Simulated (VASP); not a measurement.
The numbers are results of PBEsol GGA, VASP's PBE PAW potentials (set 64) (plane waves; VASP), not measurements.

The input files of a VASP run:

### KPOINTS
```
Automatic
0
Gamma
  9 9 9
0 0 0
```

### INCAR
```
ALGO  =  Normal
EDIFF  =  1E-6
EDIFFG  =  -0.01
ENCUT  =  480
GGA  =  PS
IBRION  =  2
ISIF  =  3
ISMEAR  =  1
LASPH  =  .TRUE.
LCHARG  =  .FALSE.
LMAXMIX  =  6
LREAL  =  .FALSE.
LWAVE  =  .FALSE.
NELM  =  100
NSW  =  60
PREC  =  Accurate
SIGMA  =  0.1
SYSTEM  =  HgSe
```

POSCAR:
```
HgSe
1
    0.0000000000     3.0729621485     3.0729621485
    3.0729621485     0.0000000000     3.0729621485
    3.0729621485     3.0729621485    -0.0000000000
Hg Se
1 1
Direct
  0.0000000000   0.0000000000   0.0000000000
  0.7500000000   0.7500000000   0.7500000000
```

POTCAR, in this order: Hg Se (PBE.64 set). Program: vasp_std.

Output of the run:

OUTCAR:
```
 ion  position               nearest neighbor table
   1  0.000  0.000  0.000-   2 2.66   2 2.66   2 2.66   2 2.66
   2  0.750  0.750  0.750-   1 2.66   1 2.66   1 2.66   1 2.66
  LATTYP: Found a face centered cubic cell.
 ALAT       =     6.1459242970
 Subroutine PRICEL returns:
 Original cell was already a primitive cell.
 Subroutine GETGRP returns: Found 24 space group operations
The static configuration has the point symmetry T_d .
The dynamic configuration has the point symmetry T_d .
 Subroutine INISYM returns: Found 24 space group operations
 Subroutine IBZKPT returns following result:
 Found     35 irreducible k-points:

 Following reciprocal coordinates:
            Coordinates               Weight
  0.000000  0.000000  0.000000      1.000000
  0.111111  0.000000  0.000000      8.000000
  0.222222  0.000000  0.000000      8.000000
  0.333333  0.000000  0.000000      8.000000
  0.444444  0.000000  0.000000      8.000000
  0.111111  0.111111  0.000000      6.000000
  0.222222  0.111111  0.000000     24.000000
  0.333333  0.111111  0.000000     24.000000
  0.444444  0.111111  0.000000     24.000000
 -0.444444  0.111111  0.000000     24.000000
 -0.333333  0.111111  0.000000     24.000000
 -0.222222  0.111111  0.000000     24.000000
 -0.111111  0.111111  0.000000     12.000000
  0.222222  0.222222  0.000000      6.000000
  0.333333  0.222222  0.000000     24.000000
  0.444444  0.222222  0.000000     24.000000
 -0.444444  0.222222  0.000000     24.000000
 -0.333333  0.222222  0.000000     24.000000
 -0.222222  0.222222  0.000000     12.000000
  0.333333  0.333333  0.000000      6.000000
  0.444444  0.333333  0.000000     24.000000
 -0.444444  0.333333  0.000000     24.000000
 -0.333333  0.333333  0.000000     12.000000
  0.444444  0.444444  0.000000      6.000000
 -0.444444  0.444444  0.000000     12.000000
  0.333333  0.222222  0.111111     24.000000
  0.444444  0.222222  0.111111     48.000000
 -0.444444  0.222222  0.111111     48.000000
  0.444444  0.333333  0.111111     24.000000
 -0.444444  0.333333  0.111111     48.000000
 -0.333333  0.333333  0.111111     48.000000
 -0.222222  0.333333  0.111111     24.000000
 -0.444444  0.444444  0.111111     24.000000
 -0.333333  0.444444  0.111111     24.000000
 -0.333333  0.444444  0.222222     24.000000
   k-points           NKPTS =     35   k-points in BZ     NKDIM =     35   number of bands    NBANDS=     13
   number of dos      NEDOS =    301   number of ions     NIONS =      2
   total plane-waves  NPLWV =  32768
   dimension x,y,z NGX =    32 NGY =   32 NGZ =   32
   dimension x,y,z NGXF=    64 NGYF=   64 NGZF=   64
   ions per type =               1   1
   PREC   = accura    normal or accurate (medium, high low for compatibility)
   ISTART =      0    job   : 0-new  1-cont  2-samecut
   ICHARG =      2    charge: 1-file 2-atom 10-const
   ISPIN  =      1    spin polarized calculation?
   LNONCOLLINEAR =      F non collinear calculations
   LSORBIT =      F    spin-orbit coupling
   INIWAV =      1    electr: 0-lowe 1-rand  2-diag
   ENCUT  =  480.0 eV  35.28 Ry    5.94 a.u.   7.76  7.76  7.76*2*pi/ulx,y,z
   NELM   =    100;   NELMIN=  2; NELMDL= -5     # of ELM steps
   EDIFF  = 0.1E-05   stopping-criterion for ELM
   LREAL  =      F    real-space projection
   NLSPLINE    = F    spline interpolate recip. space projectors
   LMAXMIX     =    6 max onsite mixed and CHGCAR
   VOSKOWN=      0    Vosko Wilk Nusair interpolation
   EDIFFG = -.1E-01   stopping-criterion for IOM
   NSW    =     60    number of steps for IOM
   NBLOCK =      1;   KBLOCK =     60    inner block; outer block
   IBRION =      2    ionic relax: 0-MD 1-quasi-New 2-CG
...
```

OSZICAR:
```
       N       E                     dE             d eps       ncg     rms          rms(c)
DAV:   1     0.106416100880E+03    0.10642E+03   -0.82604E+03   942   0.115E+03
DAV:   2    -0.566146924800E+00   -0.10698E+03   -0.10107E+03  1010   0.272E+02
DAV:   3    -0.509831373406E+01   -0.45322E+01   -0.45139E+01  1085   0.568E+01
DAV:   4    -0.512105504614E+01   -0.22741E-01   -0.22737E-01   975   0.416E+00
DAV:   5    -0.512118058317E+01   -0.12554E-03   -0.12553E-03  1095   0.294E-01    0.768E+00
DAV:   6    -0.482444203725E+01    0.29674E+00   -0.63429E-01  1199   0.125E+01    0.598E+00
DAV:   7    -0.481271177248E+01    0.11730E-01   -0.13177E-01   985   0.303E+00    0.271E+00
DAV:   8    -0.481036251313E+01    0.23493E-02   -0.17312E-02   950   0.191E+00    0.214E-01
DAV:   9    -0.481004229399E+01    0.32022E-03   -0.22617E-03  1050   0.767E-01    0.683E-02
DAV:  10    -0.481003220760E+01    0.10086E-04   -0.16618E-04   950   0.167E-01    0.306E-02
DAV:  11    -0.481003870988E+01   -0.65023E-05   -0.44440E-05   985   0.856E-02    0.203E-02
DAV:  12    -0.481003741493E+01    0.12949E-05   -0.74280E-06   980   0.391E-02    0.625E-03
DAV:  13    -0.481003745400E+01   -0.39071E-07   -0.70591E-07   478   0.647E-03
   1 F= -.48100375E+01 E0= -.48101321E+01  d E =-.481004E+01
```

File OUTCAR:
```
------------------------ aborting loop because EDIFF is reached ----------------------------------------
  FORCE on cell =-STRESS in cart. coord.  units (eV):
  Direction    XX          YY          ZZ          XY          YZ          ZX
  --------------------------------------------------------------------------------------
  Total       -0.0090710     -0.0090710     -0.0090710      0.0000000     -0.0000000      0.0000000
  in kB       -0.2504173     -0.2504173     -0.2504173      0.0000000     -0.0000000      0.0000000
  external PRESSURE =      -0.2504173 kB  Pullay stress =       0.0000000 kB
  volume of cell :       58.04
      direct lattice vectors                 reciprocal lattice vectors
     0.000000000  3.072962148  3.072962148    -0.162709456  0.162709456  0.162709456
     3.072962148  0.000000000  3.072962148     0.162709456 -0.162709456  0.162709456
     3.072962148  3.072962148  0.000000000     0.162709456  0.162709456 -0.162709456
  FREE ENERGIE OF THE ION-ELECTRON SYSTEM (eV)
  ---------------------------------------------------
  free  energy   TOTEN  =        -4.8100374540 eV

  energy  without entropy=       -4.8103214281  energy(sigma->0) =       -4.81013211

 reached required accuracy - stopping structural energy minimisation
```
(Selected blocks of OUTCAR.)

The compound is HgSe in the zinc blende structure. It was relaxed first. The start is the result of an earlier pass.
